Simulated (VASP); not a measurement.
Input for VASP

POSCAR:
```
BaF2
1
    0.0000000000     3.1620000000     3.1620000000
    3.1620000000     0.0000000000     3.1620000000
    3.1620000000     3.1620000000     0.0000000000
Ba F
1 2
Cartesian
  0.0000000000   0.0000000000   0.0000000000
  0.2500000000   0.2500000000   0.2500000000
  0.7500000000   0.7500000000   0.7500000000
```

**INCAR**
```
SYSTEM = BaF2
PREC = Accurate
ENCUT = 520
EDIFF = 1E-6
NELM = 100
ALGO = Normal
LREAL = .FALSE.
LASPH = .TRUE.
ISMEAR = 0
SIGMA = 0.05
GGA = PE
LMAXMIX = 4
LWAVE = .FALSE.
LCHARG = .FALSE.
ISIF = 2
```

### KPOINTS
```
Automatic mesh
0
Gamma
5 5 5
0 0 0
```

POTCAR, in this order: Ba_sv F (PBE.64 set). Program: vasp_std.

What VASP printed:

### standard output
```
 POSCAR found type information on POSCAR BaF
 POSCAR found :  2 types and       3 ions
 Reading from existing POTCAR
 Reading from existing POTCAR
 LDA part: xc-table for (Slater+PW92), standard interpolation

 -----------------------------------------------------------------------------
|                                                                             |
|           W    W    AA    RRRRR   N    N  II  N    N   GGGG   !!!           |
|           W    W   A  A   R    R  NN   N  II  NN   N  G    G  !!!           |
|           W    W  A    A  R    R  N N  N  II  N N  N  G       !!!           |
|           W WW W  AAAAAA  RRRRR   N  N N  II  N  N N  G  GGG   !            |
|           WW  WW  A    A  R   R   N   NN  II  N   NN  G    G                |
|           W    W  A    A  R    R  N    N  II  N    N   GGGG   !!!           |
|                                                                             |
|     The distance between some ions is very small. Please check the          |
|     nearest-neighbor list in the OUTCAR file.                               |
|     I HOPE YOU KNOW WHAT YOU ARE DOING!                                     |
|                                                                             |
 -----------------------------------------------------------------------------

 POSCAR, INCAR and KPOINTS ok, starting setup
 WAVECAR not read
 entering main loop
       N       E                     dE             d eps       ncg     rms          rms(c)
DAV:   1     0.143037368304E+04    0.14304E+04   -0.15241E+04   760   0.140E+03
DAV:   2     0.122932053078E+04   -0.20105E+03   -0.20014E+03   816   0.353E+02
DAV:   3     0.121848532925E+04   -0.10835E+02   -0.10803E+02   696   0.899E+01
DAV:   4     0.121835140466E+04   -0.13392E+00   -0.13391E+00   816   0.987E+00
DAV:   5     0.121835090568E+04   -0.49898E-03   -0.49898E-03   712   0.601E-01    0.577E+02
DAV:   6     0.122962125532E+04    0.11270E+02   -0.52456E+01   608   0.114E+02    0.315E+02
DAV:   7     0.121065628458E+04   -0.18965E+02   -0.12375E+02   648   0.122E+02    0.849E+01
DAV:   8     0.121445306625E+04    0.37968E+01   -0.56812E+00   680   0.228E+01    0.104E+02
DAV:   9     0.119982715583E+04   -0.14626E+02   -0.61109E+01   608   0.626E+01    0.594E+01
DAV:  10     0.119844376432E+04   -0.13834E+01   -0.39176E+00   624   0.198E+01    0.474E+01
DAV:  11     0.119672734057E+04   -0.17164E+01   -0.12737E+01   624   0.376E+01    0.153E+01
DAV:  12     0.119682217410E+04    0.94834E-01   -0.12909E+00   640   0.137E+01    0.230E+01
DAV:  13     0.119664633378E+04   -0.17584E+00   -0.10946E+00   808   0.117E+01    0.838E+00
DAV:  14     0.119665404349E+04    0.77097E-02   -0.11152E-01   608   0.371E+00    0.781E+00
DAV:  15     0.119665913684E+04    0.50933E-02   -0.55200E-03   824   0.885E-01    0.602E+00
DAV:  16     0.119666214560E+04    0.30088E-02   -0.79115E-03   792   0.112E+00    0.266E+00
DAV:  17     0.119666316995E+04    0.10244E-02   -0.26647E-03   768   0.692E-01    0.123E+00
DAV:  18     0.119666335055E+04    0.18059E-03   -0.34189E-04   680   0.211E-01    0.845E-01
DAV:  19     0.119666345143E+04    0.10089E-03   -0.53350E-04   712   0.334E-01    0.187E-01
DAV:  20     0.119666346149E+04    0.10061E-04   -0.11790E-04   672   0.121E-01    0.129E-01
DAV:  21     0.119666346062E+04   -0.87195E-06   -0.16885E-05   864   0.448E-02    0.106E-01
DAV:  22     0.119666345870E+04   -0.19190E-05   -0.53395E-06   584   0.237E-02    0.707E-02
DAV:  23     0.119666345960E+04    0.89896E-06   -0.12270E-06   368   0.159E-02
   1 F= 0.11966635E+04 E0= 0.11966659E+04  d E =-.482728E-02
```

File OUTCAR:
```
------------------------ aborting loop because EDIFF is reached ----------------------------------------
  FORCE on cell =-STRESS in cart. coord.  units (eV):
  Direction    XX          YY          ZZ          XY          YZ          ZX
  --------------------------------------------------------------------------------------
  Total      764.4778744    764.4778744    764.4778744    768.7792683    768.7792683    768.7792683
  in kB    19371.3510031  19371.3510031  19371.3510031  19480.3454087  19480.3454087  19480.3454087
  external PRESSURE =   19371.3510031 kB  Pullay stress =       0.0000000 kB
  volume of cell :       63.23
      direct lattice vectors                 reciprocal lattice vectors
     0.000000000  3.162000000  3.162000000    -0.158127767  0.158127767  0.158127767
     3.162000000  0.000000000  3.162000000     0.158127767 -0.158127767  0.158127767
     3.162000000  3.162000000  0.000000000     0.158127767  0.158127767 -0.158127767
 POSITION                                       TOTAL-FORCE (eV/Angst)
 -----------------------------------------------------------------------------------
      0.00000      0.00000      0.00000     -2640.711623  -2640.711623  -2640.711623
      0.25000      0.25000      0.25000      2422.495628   2422.495628   2422.495628
      0.75000      0.75000      0.75000       218.215995    218.215995    218.215995
 -----------------------------------------------------------------------------------
    total drift:                               -0.002899     -0.002899     -0.002896
  FREE ENERGIE OF THE ION-ELECTRON SYSTEM (eV)
  ---------------------------------------------------
  free  energy   TOTEN  =      1196.6634596028 eV

  energy  without entropy=     1196.6682868791  energy(sigma->0) =     1196.66587324
```
(Selected blocks of OUTCAR.)

### Question
From input and log, find the fault in this run and mend it.

### Answer
The cause: fractional coordinates stand under the word Cartesian. The run ends without an error. Against the sound run, the energy per atom (σ→0) rises by 404.598 eV/atom; the pressure goes up by 1938.15 GPa; the largest force rises by 4573.847 eV/Å; the band gap drops by 6.50 eV. To mend it, correct POSCAR.
### POSCAR
```
BaF2
1
    0.0000000000     3.1620000000     3.1620000000
    3.1620000000     0.0000000000     3.1620000000
    3.1620000000     3.1620000000     0.0000000000
Ba F
1 2
Direct
  0.0000000000   0.0000000000   0.0000000000
  0.2500000000   0.2500000000   0.2500000000
  0.7500000000   0.7500000000   0.7500000000
```
The mended run (PBE GGA, plane waves, VASP's PBE PAW potentials (set 64)) converges, and its OSZICAR ends with
```
   1 F= -.17126693E+02 E0= -.17126693E+02  d E =-.144544E-17
```

The compound is BaF2 in the fluorite structure. The cell was not relaxed at this level, atoms are displaced from their ideal sites.
